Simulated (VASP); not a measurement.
Here is the system:

```
NaF
1.0
    0.00000     2.34605     2.34605
    2.34605     0.00000     2.34605
    2.34605     2.34605     0.00000
Na F
1 1
Direct
  0.00000   0.00000   0.00000
  0.50000   0.50000   0.50000
```

Calculation: PBE GGA, VASP's PBE PAW potentials (set 64) (plane waves; VASP). Settings: 600 eV cut-off, 10×10×10 Γ-centred mesh, Gaussian smearing of 0.050 eV, potentials Na_pv F.

Each row applies one change to this cell, which was relaxed at other settings and keeps the small stress of the first row; at a fixed cut-off the stress holds a Pulay part, so it need not integrate to ΔE exactly. Stress is in GPa, positive when the cell is compressed; gaps are those on the k-mesh, and 0.00 means metallic.

```json
[
 {"change": "none", "ΔE (meV/atom)": "0.0", "σxx": "0.04", "σyy": "0.04", "σzz": "0.04", "largest shear component, with its sign (GPa)": "0.00", "gap (eV)": "6.10"},
 {"change": "uniaxial strain of -4.0 % along y", "ΔE (meV/atom)": "8.6", "σxx": "1.00", "σyy": "5.00", "σzz": "1.00", "largest shear component, with its sign (GPa)": "0.00", "gap (eV)": "6.32"},
 {"change": "shear strain γ_yz = -1.0 %", "ΔE (meV/atom)": "0.1", "σxx": "0.03", "σyy": "0.04", "σzz": "0.04", "largest shear component, with its sign (GPa)": "0.27", "gap (eV)": "6.09"},
 {"change": "isotropic strain of -2.0 %", "ΔE (meV/atom)": "9.1", "σxx": "3.26", "σyy": "3.26", "σzz": "3.26", "largest shear component, with its sign (GPa)": "0.00", "gap (eV)": "6.43"},
 {"change": "biaxial strain of +2.0 % in the xz plane", "ΔE (meV/atom)": "___", "σxx": "___", "σyy": "___", "σzz": "___", "largest shear component, with its sign (GPa)": "___", "gap (eV)": "___"},
 {"change": "uniaxial strain of +3.0 % along z", "ΔE (meV/atom)": "___", "σxx": "___", "σyy": "___", "σzz": "___", "largest shear component, with its sign (GPa)": "___", "gap (eV)": "___"},
 {"change": "isotropic strain of -3.0 %", "ΔE (meV/atom)": "19.6", "σxx": "5.24", "σyy": "5.24", "σzz": "5.24", "largest shear component, with its sign (GPa)": "0.00", "gap (eV)": "6.60"},
 {"change": "biaxial strain of -2.0 % in the yz plane", "ΔE (meV/atom)": "5.3", "σxx": "0.96", "σyy": "2.73", "σzz": "2.73", "largest shear component, with its sign (GPa)": "0.00", "gap (eV)": "6.32"}
]
```

**Question.** Fill in the missing entries.

**Answer.** 
- uniaxial strain of +3.0 % along z, ΔE (meV/atom): 2.1
- uniaxial strain of +3.0 % along z, σxx: -0.59
- uniaxial strain of +3.0 % along z, σyy: -0.59
- uniaxial strain of +3.0 % along z, σzz: -2.28
- uniaxial strain of +3.0 % along z, largest shear component, with its sign (GPa): 0.00
- uniaxial strain of +3.0 % along z, gap (eV): 5.95
- biaxial strain of +2.0 % in the xz plane, ΔE (meV/atom): 2.3
- biaxial strain of +2.0 % in the xz plane, σxx: -1.99
- biaxial strain of +2.0 % in the xz plane, σyy: -0.81
- biaxial strain of +2.0 % in the xz plane, σzz: -1.99
- biaxial strain of +2.0 % in the xz plane, largest shear component, with its sign (GPa): 0.00
- biaxial strain of +2.0 % in the xz plane, gap (eV): 5.90

Failed runs are left out, and for metals the shear rows, which the mesh's noise covers.

The compound is NaF in the rock salt structure.
